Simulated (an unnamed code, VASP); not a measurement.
# PbO2 (1T-PbO2 monolayer): VASP beside the unnamed code

One calculation is typed for both programs; each brings its own data sets. How far apart do they land? The cell is taken from a series of runs on this material, whose earlier steps may have relaxed, scaled, displaced or heated it; both programs get it as it stands.

Method: plane waves, with VASP 6.6.1 beside it; PBE with D3(BJ), in the unnamed code.

### 1. The structure

The cell holds 3 atoms: 2 O and 1 Pb. Its edges and angles: a = 3.398 Å, b = 3.398 Å, c = 20.134 Å, α = 90.0°, β = 90.0°, γ = 120.0°. Vacuum lies along c.

### 2. VASP: single point, PBE with D3(BJ)

With cell and atoms fixed, the geometry can't cause a difference; cores, projectors, grids and the points listed under the comparison can.

Lines of VASP's logs that name or quote its potential files are left out.

INCAR reads:

```
SYSTEM = PbO2
PREC = Accurate
ENCUT = 520
EDIFF = 1E-06
NELM = 120
ISMEAR = -1
SIGMA = 0.02585
LREAL = .FALSE.
ALGO = Normal
GGA = PE
IVDW = 12
NBANDS = 19
LORBIT = 11
LWAVE = .FALSE.
LCHARG = .FALSE.
ISIF = 2
LDIPOL = .TRUE.
IDIPOL = 3
DIPOL = 0.5 0.5 0.5
LVHAR = .TRUE.
LASPH = .TRUE.
GGA_COMPAT = .FALSE.
EFERMI = MIDGAP
NELMDL = -8
```

POSCAR reads:

```
PbO2
1.0
    3.3984073762      0.0000000000      0.0000000000
   -1.6992036881      2.9431071202      0.0000000000
    0.0000000000      0.0000000000     20.1344642928
O Pb
2 1
Direct
    0.6666666667      0.3333333333      0.4469947583
    0.3333333333      0.6666666667      0.5530052417
    0.0000000000      0.0000000000      0.5000000000
```

KPOINTS reads:

```
Automatic mesh
0
Gamma
18 18 1
0 0 0
```

The projector-augmented-wave data sets are O and Pb_d (PBE family, release 64).

Command:

```sh
> mpirun -np 1 vasp_std
```

Numbers of over 12 decimals in the logs are rounded to 6 here.

Output:

```text
[banner, memory and clock lines left out]
running    1 mpi-ranks, on    1 nodes
 distrk:  each k-point on    1 cores,    1 groups
 distr:  one band on    1 cores,    1 groups

 POSCAR found type information on POSCAR O Pb
 POSCAR found :  2 types and       3 ions
 LDA part: xc-table for (Slater+PW92), standard interpolation
 POSCAR, INCAR and KPOINTS ok, starting setup
 FFT: planning ... GRIDC
 FFT: planning ... GRID_SOFT
 FFT: planning ... GRID
 WAVECAR not read
 entering main loop
       N       E                     dE             d eps       ncg     rms          rms(c)
DAV:   1     0.281920329075E+03    0.28192E+03   -0.11279E+04  1430   0.111E+03
DAV:   2     0.191428129499E+02   -0.26278E+03   -0.25378E+03  1859   0.307E+02
DAV:   3    -0.171646707173E+02   -0.36307E+02   -0.35747E+02  1756   0.135E+02
DAV:   4    -0.183435789607E+02   -0.11789E+01   -0.11775E+01  1843   0.345E+01
DAV:   5    -0.183729947506E+02   -0.29416E-01   -0.29410E-01  1744   0.476E+00
DAV:   6    -0.183744655414E+02   -0.14708E-02   -0.14708E-02  2030   0.106E+00
DAV:   7    -0.183744908993E+02   -0.25358E-04   -0.25358E-04  1866   0.988E-02
DAV:   8    -0.183744920920E+02   -0.11927E-05   -0.11927E-05  1801   0.199E-02    0.949E+00
DAV:   9    -0.156888064298E+02    0.26857E+01   -0.13875E+01  2172   0.446E+01    0.342E+00
DAV:  10    -0.156543756828E+02    0.34431E-01   -0.67623E-01  1454   0.853E+00    0.197E+00
DAV:  11    -0.156447047696E+02    0.96709E-02   -0.22194E-01  1787   0.496E+00    0.675E-01
DAV:  12    -0.156357184441E+02    0.89863E-02   -0.38295E-02  2192   0.252E+00    0.130E-01
DAV:  13    -0.156365938752E+02   -0.87543E-03   -0.47598E-03  1562   0.466E-01    0.673E-02
DAV:  14    -0.156366107786E+02   -0.16903E-04   -0.10788E-04  1833   0.915E-02    0.344E-02
DAV:  15    -0.156366299521E+02   -0.19174E-04   -0.56063E-05  1895   0.740E-02    0.711E-03
DAV:  16    -0.156366993646E+02   -0.69412E-04   -0.16222E-05  1904   0.359E-02    0.112E-02
DAV:  17    -0.156367977413E+02   -0.98377E-04   -0.11272E-05  1655   0.239E-02    0.807E-03
DAV:  18    -0.156368425861E+02   -0.44845E-04   -0.97720E-06  1635   0.275E-02    0.187E-03
DAV:  19    -0.156368543778E+02   -0.11792E-04   -0.57683E-07  1511   0.560E-03    0.109E-03
DAV:  20    -0.156368616372E+02   -0.72594E-05   -0.22924E-07  1443   0.287E-03    0.646E-04
DAV:  21    -0.156368657291E+02   -0.40919E-05   -0.24561E-07  1404   0.355E-03    0.645E-04
DAV:  22    -0.156368668287E+02   -0.10996E-05   -0.25178E-08  1534   0.194E-03    0.316E-04
DAV:  23    -0.156368677497E+02   -0.92100E-06   -0.25329E-08  1436   0.136E-03
   1 F= -.15977424E+02 E0= -.15977424E+02  d E =-.337439E-11
```

Parts of OUTCAR (step 2):

```text
ion  position               nearest neighbor table
   1  0.667  0.333  0.447-   3 2.23   3 2.23   3 2.23
   2  0.333  0.667  0.553-   3 2.23   3 2.23   3 2.23
   3  0.000  0.000  0.500-   1 2.23   2 2.23   1 2.23   2 2.23   1 2.23   2 2.23

  LATTYP: Found a hexagonal cell.
 ALAT       =     3.3984073762
 C/A-ratio  =     5.9246764922

 Subroutine GETGRP returns: Found 12 space group operations
 (whereof 12 operations were pure point group operations)

The static configuration has the point symmetry D_3d.

 Found     37 irreducible k-points:

   k-points           NKPTS =     37   k-points in BZ     NKDIM =     37   number of bands    NBANDS=     19

   dimension x,y,z NGX =    28 NGY =   28 NGZ =  150
   dimension x,y,z NGXF=    56 NGYF=   56 NGZF=  300

   ENCUT  =  520.0 eV  38.22 Ry    6.18 a.u.   6.32  6.32 37.44*2*pi/ulx,y,z

   NELECT =      26.0000    total number of electrons

 k-points in reciprocal lattice and weights: Automatic mesh
   0.00000000  0.00000000  0.00000000       0.003
   0.05555556 -0.00000000  0.00000000       0.019
   0.11111111 -0.00000000  0.00000000       0.019
   0.16666667 -0.00000000  0.00000000       0.019
   0.22222222  0.00000000  0.00000000       0.019
   0.27777778  0.00000000  0.00000000       0.019
   0.33333333  0.00000000  0.00000000       0.019
   0.38888889 -0.00000000  0.00000000       0.019
   0.44444444  0.00000000  0.00000000       0.019
[...]
0.33333333  0.27777778  0.00000000       0.037
   0.33333333  0.33333333  0.00000000       0.006

 dipolmoment           0.000000      0.000000     -0.000000 electrons x Angstroem

 average (electrostatic) potential at core
       1 -79.0947       2 -79.0947       3-100.9472

 E-fermi :  -4.9179

 k-point     1 :       0.0000    0.0000    0.0000
  band No.  band energies     occupation
    ...
      9      -6.7279      2.00000
     10      -6.7279      2.00000
     11      -6.1152      2.00000
     12      -5.9016      2.00000
     13      -5.9016      2.00000
     14      -4.2603      0.00000
     15      -0.3701      0.00000
     16       2.2284      0.00000
     17       2.4273      0.00000
     18       2.8731      0.00000
    ...

 k-point     2 :       0.0556   -0.0000    0.0000
  band No.  band energies     occupation
    ...
      9      -6.8022      2.00000
     10      -6.7725      2.00000
     11      -6.1655      2.00000
     12      -5.9077      2.00000
     13      -5.8958      2.00000
     14      -4.1455      0.00000
     15      -0.2604      0.00000
     16       2.2644      0.00000
     17       2.4825      0.00000
     18       2.9135      0.00000
    ...

 k-point     3 :       0.1111   -0.0000    0.0000
  band No.  band energies     occupation
    ...
      9      -7.0162      2.00000
     10      -6.8993      2.00000
     11      -6.2858      2.00000
     12      -5.9111      2.00000
     13      -5.8794      2.00000
     14      -3.8462      0.00000
     15       0.0343      0.00000
     16       2.3592      0.00000
     17       2.6483      0.00000
     18       3.0282      0.00000
    ...

 Edisp (eV)   -0.34056

  Total       0.11398     0.11398     0.01078     0.00000     0.00000     0.00000
  in kB       0.90679     0.90679     0.08578     0.00000     0.00000     0.00000
  external pressure =        0.63 kB  Pullay stress =        0.00 kB

  energy-cutoff  :      520.00
  volume of cell :      201.38
      direct lattice vectors                 reciprocal lattice vectors
     3.398407376  0.000000000  0.000000000     0.294255482  0.169888482  0.000000000
    -1.699203688  2.943107120  0.000000000     0.000000000  0.339776963  0.000000000
     0.000000000  0.000000000 20.134464293     0.000000000  0.000000000  0.049666084

 POSITION                                       TOTAL-FORCE (eV/Angst)
 -----------------------------------------------------------------------------------
      1.69920      0.98104      9.00000         0.000000      0.000000     -0.033849
     -0.00000      1.96207     11.13446        -0.000000     -0.000000      0.033849
      0.00000      0.00000     10.06723         0.000000      0.000000      0.000000
 -----------------------------------------------------------------------------------
    total drift:                                0.000000      0.000000     -0.000000

  FREE ENERGIE OF THE ION-ELECTRON SYSTEM (eV)
  ---------------------------------------------------
  free  energy   TOTEN  =       -15.9774237780 eV

  energy  without entropy=      -15.9774237780  energy(sigma->0) =      -15.97742378

 vacuum level on the upper side and lower side of the slab         2.548         2.548

 total charge
# of ion       s       p       d       tot
------------------------------------------
    1        1.591   3.326   0.000   4.916
    2        1.591   3.326   0.000   4.916
    3        1.078   0.755  10.001  11.834
--------------------------------------------------
tot          4.259   7.406  10.001  21.666

[... 3 further parts left out ...]
```

### 3. The unnamed code: single point, PBE with D3(BJ)

The unnamed code runs on its PAW soft_1 files.

The same cell, functional, mesh and smearing now go to the unnamed code, which takes its cutoff from its data sets.

input.yaml reads:

```yaml
crystal:
  lattice:
    - [3.3984073762, 0.0, 0.0]
    - [-1.6992036881, 2.9431071202, 0.0]
    - [0.0, 0.0, 20.1344642928]
  atoms:
    - { symbol: O, position: [0.6666666667, 0.3333333333, 0.4469947583] }
    - { symbol: Pb, position: [0.0, 0.0, 0.5] }
    - { symbol: O, position: [0.3333333333, 0.6666666667, 0.5530052417] }
kpoints:
  mp_grid: { grid: [18, 18, 1] }
  band_path:
    path: [[0, 0, 0], [0.5, 0, 0], [0.33333333, 0.33333333, 0], [0, 0, 0]]
    npoints: 16
hamiltonian:
  xc: pbe
  dispersion: d3bj
  pseudopotentials: { kind: paw, paw: { folder: soft_1 } }
scf:
  occupations: { method: fermi_dirac, width: 0.02585 }
  convergence: { dr2_threshold: 1.0e-10 }
efield:
  axis: 3
  dipole_correction: true
  ramp_position: 0.97
  ramp_width: 0.06
  amplitude: 0
output:
  dos: { projected: true, e_range: [-6, 5] }
  write_potential: true
  write_density: true
  volumetric_format: npy
  elf: true
```

Command:

```sh
> dft run input.yaml --threads 2 --pin off --max-ram 3072MiB --backend cpu --events-out ev --progress --plain --runs-dir out
```

Output:

```text
Engine: dft, aarch64-unknown-linux-gnu
Pseudopotentials: kind: paw
Pseudopotential: O, paw, valence charge 6, recommended cutoff 420 eV (normal), soft_1/O.paw
Pseudopotential: Pb, paw, valence charge 14, recommended cutoff 420 eV (normal), soft_1/Pb.paw
Functional definition: PBE
  parameter kappa = 0.804
  parameter beta = 0.066725
  exchange = pbe_x(kappa = kappa, mu = beta*pi^2/3)
  correlation = pbe_c(beta = beta)
Crystal: 3 atoms, lattice volume = 201.382 Å³
Basis set: ecut = 420 eV, 3931 PW (Γ)
Bands: 17, of which v1, the nominal top of the filled ones, is band 13 counted from 1 (12 counted from 0)
Symmetry: 6 space group operations
k-points: 37 of 324 (time reversal used)
Non-local potential: O, projectors of the file, l = 0: 2, l = 1: 2, l = 2: 1
Non-local potential: Pb, projectors of the file, l = 0: 2, l = 1: 2, l = 2: 2, l = 3: 1
PAW form: soft (Blöchl's): semilocal exchange-correlation on the pseudo side does not see the compensation charge
PAW one-centre angular grid: O, 110 points (default); XC on 64 Gauss nodes
PAW one-centre angular grid: Pb, 590 points (default); XC on 64 Gauss nodes
Initial density: superposition of atomic densities (neutral atoms: chi_scale 0, normalization atom)
Initial wavefunctions: pseudopotential atomic-orbital guess
Functional: x = pbe(κ = 0.804, μ = 0.219515), c = pbe(β = 0.066725)
SCF iter   1: F=—  HF=-13043.861656 eV  |F-HF|=—  |Δ(HF+E_count)|=         —  Δρ=6.74e-2  dr2=1.01e1  ethr=3.10e-3  p=0.000 e·Å  D=6.91e-14 V/Å  ΔV_dip=-0.00 eV  dr2_dipole=4.42e-9  V_vac-E_F(+/−)=9.48/9.48 eV  ⟨swp⟩=8.5  Hψ=4417  notcnv=0
efield: sawtooth ramp at fractional position 0.9700 (set: `efield.ramp_position`, or a place that a band, a saddle search or an elastic batch's reference lends), width 0.0600; the density the first Hamiltonian is built on has a dipole p = 0.000 e·Å; the dipole correction subtracts the counter field D = 6.91e-14 V/Å, which shifts the + side's vacuum level by -0.00 eV against the − side's; the planar-averaged density in the ramp window peaks in size at 6.7e-7 e/Å³
preconditioner: auto → none  [insulator: Δε(μ)=2.414 eV  Ē_g=16.327 eV  σ=0.026 eV  W_gap=1.00  n_scr=12 (ndim 8)  ℏωp=13.3 eV  f_vac=0.734  D(μ)=0.00/eV (n_scr^D=0)  ε∞_Penn≈1.7]
SCF iter   2: F=—  HF=-13042.313248 eV  |F-HF|=—  |Δ(HF+E_count)|=    1.55e0  Δρ=5.42e-2  dr2=4.17e0  ethr=3.10e-3  p=0.000 e·Å  D=4.46e-5 V/Å  ΔV_dip=-0.00 eV  dr2_dipole=1.66e-7  V_vac-E_F(+/−)=6.81/6.81 eV  ⟨swp⟩=4.9  Hψ=2188  notcnv=0
SCF iter   3: F=—  HF=-13041.208886 eV  |F-HF|=—  |Δ(HF+E_count)|=    1.10e0  Δρ=1.05e-2  dr2=1.15e-1  ethr=3.10e-3  p=-0.000 e·Å  D=-9.88e-5 V/Å  ΔV_dip=0.00 eV  dr2_dipole=3.83e-7  V_vac-E_F(+/−)=7.68/7.67 eV  ⟨swp⟩=3.0  Hψ=1719  notcnv=0
SCF iter   4: F=—  HF=-13041.192516 eV  |F-HF|=—  |Δ(HF+E_count)|=   1.64e-2  Δρ=1.09e-3  dr2=2.25e-3  ethr=4.41e-4  p=0.001 e·Å  D=1.06e-3 V/Å  ΔV_dip=-0.02 eV  dr2_dipole=5.21e-5  V_vac-E_F(+/−)=7.41/7.43 eV  ⟨swp⟩=3.2  Hψ=1380  notcnv=0
SCF iter   5: F=—  HF=-13041.192859 eV  |F-HF|=—  |Δ(HF+E_count)|=   3.42e-4  Δρ=1.32e-3  dr2=6.26e-3  ethr=8.66e-6  p=-0.004 e·Å  D=-3.55e-3 V/Å  ΔV_dip=0.07 eV  dr2_dipole=5.98e-4  V_vac-E_F(+/−)=7.42/7.35 eV  ⟨swp⟩=4.5  Hψ=1534  notcnv=0
SCF iter   6: F=—  HF=-13041.192216 eV  |F-HF|=—  |Δ(HF+E_count)|=   6.43e-4  Δρ=4.49e-4  dr2=5.90e-4  ethr=8.66e-6  p=0.001 e·Å  D=1.07e-3 V/Å  ΔV_dip=-0.02 eV  dr2_dipole=5.06e-5  V_vac-E_F(+/−)=7.38/7.40 eV  ⟨swp⟩=3.5  Hψ=1017  notcnv=0
SCF iter   7: F=—  HF=-13041.192171 eV  |F-HF|=—  |Δ(HF+E_count)|=   4.45e-5  Δρ=9.11e-5  dr2=1.97e-5  ethr=2.27e-6  p=0.000 e·Å  D=1.97e-4 V/Å  ΔV_dip=-0.00 eV  dr2_dipole=1.64e-6  V_vac-E_F(+/−)=7.40/7.40 eV  ⟨swp⟩=1.5  Hψ=702  notcnv=0
SCF iter   8: F=—  HF=-13041.192174 eV  |F-HF|=—  |Δ(HF+E_count)|=   2.71e-6  Δρ=1.44e-5  dr2=1.96e-7  ethr=7.57e-8  p=-0.000 e·Å  D=-3.91e-5 V/Å  ΔV_dip=0.00 eV  dr2_dipole=2.15e-9  V_vac-E_F(+/−)=7.40/7.40 eV  ⟨swp⟩=2.5  Hψ=1034  notcnv=0
SCF iter   9: F=—  HF=-13041.192145 eV  |F-HF|=—  |Δ(HF+E_count)|=   2.91e-5  Δρ=5.00e-6  dr2=3.89e-8  ethr=7.54e-10  p=0.000 e·Å  D=2.69e-5 V/Å  ΔV_dip=-0.00 eV  dr2_dipole=3.64e-9  V_vac-E_F(+/−)=7.40/7.40 eV  ⟨swp⟩=2.6  Hψ=1254  notcnv=0
SCF iter  10: F=—  HF=-13041.192145 eV  |F-HF|=—  |Δ(HF+E_count)|=   1.62e-8  Δρ=1.22e-6  dr2=1.94e-9  ethr=1.50e-10  p=-0.000 e·Å  D=-2.36e-6 V/Å  ΔV_dip=0.00 eV  dr2_dipole=2.46e-11  V_vac-E_F(+/−)=7.40/7.40 eV  ⟨swp⟩=2.1  Hψ=1060  notcnv=0
SCF iter  11: F=—  HF=-13041.192145 eV  |F-HF|=—  |Δ(HF+E_count)|=   1.97e-9  Δρ=3.36e-7  dr2=1.45e-10  ethr=7.46e-12  p=0.000 e·Å  D=1.82e-7 V/Å  ΔV_dip=-0.00 eV  dr2_dipole=2.22e-12  V_vac-E_F(+/−)=7.40/7.40 eV  ⟨swp⟩=2.0  Hψ=1118  notcnv=0
SCF iter  12: F=-13041.192145 eV  HF=-13041.192145 eV  |F-HF|=1.82e-12  |Δ(HF+E_count)|=  1.27e-10  Δρ=7.93e-8  dr2=1.11e-11  ethr=1.00e-12  p=-0.000 e·Å  D=-5.42e-8 V/Å  ΔV_dip=0.00 eV  dr2_dipole=1.54e-14  V_vac-E_F(+/−)=7.40/7.40 eV  ⟨swp⟩=5.3  Hψ=2340  notcnv=0
SCF 1 converged in 12 iterations: F = -13041.192145 eV  dr2 = 1.11e-11
  greatest PAW one-centre occupation: 0.987 electrons in one spin orbital (limit 2), on the Pb atom at site 1 (counted from 0), in its partial waves of l = 2
NSCF: frozen V_eff on 49 k-points
efield: sawtooth ramp at fractional position 0.9700 (kept from the solve that this one continues, or follows in the run), width 0.0600; the density the first Hamiltonian is built on has a dipole p = -0.000 e·Å; the dipole correction subtracts the counter field D = -5.42e-8 V/Å, which shifts the + side's vacuum level by +0.00 eV against the − side's; the planar-averaged density in the ramp window peaks in size at 1.2e-6 e/Å³
WARN: The output density's exchange-correlation potential varies sharply where the density is thin. Do not read a vacuum level from v_tot or v_xc, or from such a field of the output density. On a cell that repeats whose density bears no net charge and no dipole along the vacuum's axis use v_es (v_loc + v_h of the components); under efield.dipole_correction with no amplitude use v_es + v_field, which holds any externa [...]
SCF converged after 12 iterations
Free energy (F): -13041.192145 eV
Harris-Foulkes:  -13041.192145 eV  (|F-HF|=1.82e-12)
Internal energy: -13041.192145 eV  (E = F + TS)
E sigma→0 (E₀):  -13041.192145 eV
Fermi energy:    -4.042256 eV
Dipole field:    D = 0.000000 V/Å  (p = 0.000000 e·Å, saw-weighted, corrected)
Work function:   Φ+ = 7.3967 eV   Φ− = 7.3967 eV
Levels:          The Fermi level and band energies are counted from a zero that moves with the ramp; work functions are not
--- Per-component energies (eV) ---
  E_band       = -362.893087
  E_kinetic    = 628.281495
  E_local      = -16348.696370  (includes V_loc(G=0)·N_el)
  E_nonlocal   = 416.903148
  E_hartree    = 7813.644246
  E_xc         = -342.719148
  E_vxc        = -313.346459  (∫ρ·V_xc dr)
  E_paw        = -10729.606534  (= ΣΔE_a)
  E_vpaw       = -373.324898  (= ΣTr[D̂ρ^β])
  E_aug_tail   = 0.001449  (compensation charges beyond the density's cutoff)
  E_efield     = 0.000000  (sawtooth field / dipole correction)
  E_vefield    = 0.000000  (∫n·V_field dr)
  E_ewald      = 5521.340158
  E_disp       = -0.340589  (pairwise vdW)
  E_smearing   = -0.000000  (= −TS)
  E_closure    = 0.000000  (closes the sum)
  Σ components = -13041.192145   (vs F -13041.192145, Δ=0.00e0)
--- Band table (eV; the first three rows and the last of 37) ---
  k-point 0: bands = [... 9 lower, -5.9104, -5.3010, -5.0832, -5.0832, -3.4327, 0.4515, 2.9961, 3.1992]
  k-point 1: bands = [... 9 lower, -5.9549, -5.3490, -5.0921, -5.0775, -3.3182, 0.5611, 3.0341, 3.2544]
  k-point 2: bands = [... 9 lower, -6.0816, -5.4671, -5.0989, -5.0613, -3.0195, 0.8557, 3.1363, 3.4202]
  k-point 36: bands = [... 9 lower, -7.6858, -6.9871, -4.8544, -4.8544, -0.9414, 4.1957, 4.4301, 4.4301]
```

The job ended after 11 s (2 threads of Arm Neoverse V1, shared host; peak memory 0.46 GiB).

In the SCF lines HF is the Harris–Foulkes energy and dr2 the Hartree energy of the density residual, in eV; the loop may stop once dr2 is under the threshold and the program's other checks hold. Hψ counts applications of the Hamiltonian.

### 4. Comparison

Known differences besides the potentials themselves: the cutoff is 420 eV in the unnamed code and 520 eV in VASP. Total energies have different zeros and are not compared.

Compared:

| quantity | unnamed code | VASP | difference |
| --- | --- | --- | --- |
| gap on the k mesh (eV) | 1.333 | 1.315 | +0.018 |

A gap on the mesh is an upper bound, since the band edges may lie between its points; neither run holds spin-orbit coupling, which can move the band edges of a compound of Pb. Where the cell holds vacuum, a pressure given here is an average over it and none of the material.

### 5. Summary of results

- difference in gap on the k mesh (single point, PBE with D3(BJ)): 0.018 eV

What this shows: The difference in gap on the k mesh is 0.018 eV (single point, PBE with D3(BJ)), within the 0.08 eV picked in this series as the mark of a large difference. How closely two codes agree says nothing of how well the functional describes the real material.

[Lines on the potential files, build, host, timing and source positions are cut from VASP's logs without a mark.]

[Logs are printed without paths, hosts, clocks, repeated set-up lines and the standing remarks that a program may print on its own settings, such as how far it seeks lower states.]

[Hosts, paths, dates, database ids (printed as entryN), source tags and the programs' standing remarks are cut or masked in the printed files.]

[VASP runs that did not converge can be left out without a line of their own.]
